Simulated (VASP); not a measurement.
OSZICAR of a VASP run on ZnGeP2 (chalcopyrite):

File OSZICAR:
```
       N       E                     dE             d eps       ncg     rms          rms(c)
DAV:   1     0.668752365879E+03    0.66875E+03   -0.32968E+04  3091   0.311E+03
DAV:   2     0.827074001818E+02   -0.58604E+03   -0.57071E+03  2580   0.789E+02
DAV:   3    -0.313035030887E+02   -0.11401E+03   -0.11178E+03  2796   0.208E+02
DAV:   4    -0.388674350575E+02   -0.75639E+01   -0.75230E+01  3149   0.592E+01
DAV:   5    -0.390522001156E+02   -0.18477E+00   -0.18453E+00  3088   0.996E+00    0.119E+01
DAV:   6    -0.377267596272E+02    0.13254E+01   -0.42708E+00  3401   0.443E+01    0.814E+00
DAV:   7    -0.376636686506E+02    0.63091E-01   -0.28104E+00  3125   0.104E+01    0.370E+00
DAV:   8    -0.376426536234E+02    0.21015E-01   -0.11218E-01  3218   0.230E+00    0.143E+00
DAV:   9    -0.376368890410E+02    0.57646E-02   -0.32442E-02  3317   0.196E+00    0.180E-01
DAV:  10    -0.376367574781E+02    0.13156E-03   -0.43812E-03  3236   0.850E-01    0.103E-01
DAV:  11    -0.376368708170E+02   -0.11334E-03   -0.74766E-04  3117   0.221E-01    0.677E-02
DAV:  12    -0.376368986126E+02   -0.27796E-04   -0.67870E-05  2993   0.933E-02    0.211E-02
DAV:  13    -0.376369053526E+02   -0.67400E-05   -0.23134E-05  2970   0.298E-02    0.588E-03
DAV:  14    -0.376369056949E+02   -0.34228E-06   -0.29796E-06  2417   0.185E-02
   1 F= -.32969077E+02 E0= -.32969077E+02  d E =-.329691E+02
```

Problem. Which electronic solver shows in the log?

Solution. It is blocked Davidson (ALGO = Normal, or the opening steps of other solvers). The INCAR had ALGO = Normal.

Problem. Can the final energy be trusted as converged?

Solution. The run converged. It stopped with EDIFF = 1E-6, NELM = 100, NSW = 40 and EDIFFG = -0.02 after 1 ionic step (PBEsol GGA, plane waves, VASP's PBE PAW potentials (set 64)).

The compound is ZnGeP2 in the chalcopyrite structure. This run continues a relaxation under an external pressure of 5 GPa and keeps that pressure (PSTRESS = 50, in kbar). The F and E0 of the last line are therefore enthalpies, with the pressure–volume term included, and lie above the electronic energy of the last DAV line.
